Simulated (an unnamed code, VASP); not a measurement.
# Al (Al wire along [110], 35 atoms a period): VASP beside the unnamed code, part 2 of 2

One calculation is typed for both programs; each brings its own data sets. How far apart do they land? Of the first pair: The structure shown is the start of the unnamed-code relaxation below; VASP solves that cell, so the two are compared at the walk's first step.

VASP 6.6.1 and the unnamed code.

So far. Step 4 (Side by side): The forces differ by 0.6 meV/Å r.m.s., which is 0.7 % of the r.m.s. force of 0.081 eV/Å (both taken over all components). Step 5 (unnamed code: relaxation, PBE): This is the run of step 2 again, met here at its other cell.

### Step 6. VASP: single point, PBE, cell relaxed in part, pair 2

Level of this step: PBE; plane waves and PAW (Al) (VASP).

The same cell, functional, mesh and smearing now go to VASP, with its own data sets.

Contents of INCAR:

```
SYSTEM = Al
PREC = Accurate
ENCUT = 500
EDIFF = 1E-06
NELM = 120
ISMEAR = -1
SIGMA = 0.05
LREAL = Auto
ALGO = Normal
GGA = PE
NBANDS = 80
LORBIT = 11
LWAVE = .FALSE.
LCHARG = .FALSE.
ISIF = 2
LASPH = .TRUE.
GGA_COMPAT = .FALSE.
KPAR = 4
```

Contents of POSCAR:

```
Al
1.0
   18.9200000000      0.0000000000      0.0000000000
    0.0000000000     21.0840000000      0.0000000000
    0.0000000000      0.0000000000      2.7979669243
Al
35
Direct
    0.2857396073      0.3677079431      0.0000000000
    0.2820331091      0.2356369706      0.0000000000
    0.2823646308      0.4999894939      0.0000000000
    0.5000000000      0.3634675555      0.0000000000
    0.5000000000      0.2246948201      0.0000000000
    0.5000000000      0.4999894939      0.0000000000
    0.7142603927      0.3677079431      0.0000000000
    0.7179668909      0.2356369706      0.0000000000
    0.7176353692      0.4999894939      0.0000000000
    0.1764008263      0.3013191513      0.5000000000
    0.1743277983      0.4326711639      0.5000000000
    0.1743277983      0.5673078239      0.5000000000
    0.1764008263      0.6986598365      0.5000000000
    0.3866640534      0.1690639458      0.5000000000
    0.3939276812      0.2995933306      0.5000000000
    0.3917246489      0.4336904143      0.5000000000
    0.3917246489      0.5662885735      0.5000000000
    0.3939276812      0.7003856572      0.5000000000
    0.3866640534      0.8309150420      0.5000000000
    0.6133359466      0.1690639458      0.5000000000
    0.6060723188      0.2995933306      0.5000000000
    0.6082753511      0.4336904143      0.5000000000
    0.6082753511      0.5662885735      0.5000000000
    0.6060723188      0.7003856572      0.5000000000
    0.6133359466      0.8309150420      0.5000000000
    0.8235991737      0.3013191513      0.5000000000
    0.8256722017      0.4326711639      0.5000000000
    0.8256722017      0.5673078239      0.5000000000
    0.8235991737      0.6986598365      0.5000000000
    0.2857396073      0.6322710446      0.0000000000
    0.2820331091      0.7643420172      0.0000000000
    0.5000000000      0.6365114323      0.0000000000
    0.5000000000      0.7752841677      0.0000000000
    0.7142603927      0.6322710446      0.0000000000
    0.7179668909      0.7643420172      0.0000000000
```

Contents of KPOINTS:

```
Automatic mesh
0
Gamma
1 1 29
0 0 0
```

PAW data sets: Al (PBE family, release 64).

The run is started by

```console
> mpirun -np 4 vasp_std
```

The log of the run:

```text
[... set-up lines as in an earlier step ...]
 entering main loop
       N       E                     dE             d eps       ncg     rms          rms(c)
DAV:   1     0.272200153405E+03    0.27220E+03   -0.32469E+04  2400   0.941E+02
DAV:   2    -0.103094766066E+03   -0.37529E+03   -0.35217E+03  2968   0.155E+02
DAV:   3    -0.128460549507E+03   -0.25366E+02   -0.24320E+02  3280   0.363E+01
DAV:   4    -0.129501549238E+03   -0.10410E+01   -0.10347E+01  3768   0.832E+00
[...]
DAV:  22    -0.122567499948E+03   -0.55389E-05   -0.48847E-07  1888   0.160E-03    0.497E-04
DAV:  23    -0.122567501134E+03   -0.11863E-05   -0.16277E-07  1824   0.106E-03    0.274E-04
DAV:  24    -0.122567501283E+03   -0.14891E-06   -0.56704E-08  1736   0.729E-04
   1 F= -.12256750E+03 E0= -.12250415E+03  d E =-.126700E+00
```

Hardware: 4 MPI ranks of AMD EPYC 7R43 (Zen 3), shared host.

OUTCAR, selected parts (step 6):

```text
  Total        0.3852009     -0.3766725      0.0183547      0.0000000      0.0000000      0.0000000
  in kB        0.5529440     -0.5407018      0.0263476      0.0000000      0.0000000      0.0000000
  external PRESSURE =       0.0128633 kB  Pullay stress =       0.0000000 kB

 POSITION                                       TOTAL-FORCE (eV/Angst)
 -----------------------------------------------------------------------------------
      5.40619      7.75275      0.00000         0.004257     -0.001953     -0.000000
      5.33607      4.96817      0.00000         0.002082      0.004059      0.000000
      5.34234     10.54178      0.00000         0.003515      0.000000     -0.000000
      9.46000      7.66335      0.00000         0.000000      0.004587     -0.000000
      9.46000      4.73747      0.00000         0.000000     -0.003882     -0.000000
      9.46000     10.54178      0.00000         0.000000     -0.000000     -0.000000
     13.51381      7.75275      0.00000        -0.004257     -0.001953     -0.000000
     13.58393      4.96817      0.00000        -0.002082      0.004059     -0.000000
     13.57766     10.54178      0.00000        -0.003515      0.000000     -0.000000
      3.33750      6.35301      1.39898         0.000664     -0.002097     -0.000000
      3.29828      9.12244      1.39898        -0.002215     -0.005205     -0.000000
      3.29828     11.96112      1.39898        -0.002215      0.005205     -0.000000
      3.33750     14.73054      1.39898         0.000664      0.002097     -0.000000
      7.31568      3.56454      1.39898        -0.000017     -0.000754      0.000000
[...]
-----------------------------------------------------------------------------------
    total drift:                               -0.000000     -0.000000      0.000000

  FREE ENERGIE OF THE ION-ELECTRON SYSTEM (eV)
  ---------------------------------------------------
  free  energy   TOTEN  =      -122.5675012830 eV

  energy  without entropy=     -122.4408017170  energy(sigma->0) =     -122.50415150

[... 1 part as in an earlier step ...]

[... 2 further parts left out ...]
[key lines of the parts left out:]
E-fermi :   2.3027
```

### Step 7. Side by side

What differs besides the data sets and the points named for the pairs above, as far as they apply: the cutoff is 420 eV in the unnamed code and 500 eV in VASP (PREC = Accurate, projectors in real space); the unnamed code's pressure holds a Pulay correction, VASP's none. Total energies have different zeros and are not compared.

Compared:

| quantity | unnamed code | VASP | difference |
| --- | --- | --- | --- |
| pressure (GPa) | 0.01 | 0.00 | +0.01 |

The largest component of a force difference here is 6 meV/Å.

### Step 8. Results

* r.m.s. force difference (single point, PBE, start cell, pair 1): 0.56 meV/Å
* difference in pressure (single point, PBE, cell relaxed in part, pair 2): 0.0053 GPa

**Reading.** The r.m.s. force difference is 0.56 meV/Å (single point, PBE, start cell, pair 1), within the 12 meV/Å picked in this series as the mark of a large difference. Such differences can come from data sets, numerical settings and the points named under the comparisons, not from the functional's error against experiment.

[Lines on the potential files, build, host, timing and source positions are cut from VASP's logs without a mark.]

[Logs are printed without paths, hosts, clocks, repeated set-up lines and the standing remarks that a program may print on its own settings, such as how far it seeks lower states.]

[Hosts, paths, dates, database ids (printed as entryN), source tags and the programs' standing remarks are cut or masked in the printed files.]

[VASP runs that did not converge can be left out without a line of their own.]
